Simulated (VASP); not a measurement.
A cell of EuO (rock salt) near equilibrium at the level of theory below, which makes the lattice constant clearly smaller than that of real EuO:

```xyz
2
Lattice="0.0000 2.4889 2.4889 2.4889 0.0000 2.4889 2.4889 2.4889 0.0000" Properties=species:S:1:pos:R:3 pbc="T T T"
Eu     0.0000     0.0000     0.0000
O      2.4889     2.4889     2.4889
```

All values below come from PBE GGA, VASP's PBE PAW potentials (set 64) (plane waves; VASP 6.6.1).

The 4f electrons are frozen in the core of the lanthanide potential, so 4f levels, which can set the real gap, and their magnetism are missing.

```csv
run,ΔE (meV/atom),σxx,σyy,σzz,"largest shear component, with its sign (GPa)",gap (eV)
as it is,0.0,-0.10,-0.10,-0.10,0.00,2.72
after one change,1.0,-2.31,-0.55,-0.55,0.00,2.71
```
Stress is in GPa, positive when the cell is compressed; gaps are those on the k-mesh, and 0.00 means metallic.

Which change was made?
A. uniaxial strain of -4.0 % along z
B. shear strain γ_xy = +3.0 %
C. uniaxial strain of +1.0 % along x
D. isotropic strain of +1.0 %

C, uniaxial strain of +1.0 % along x

The compound is EuO in the rock salt structure.
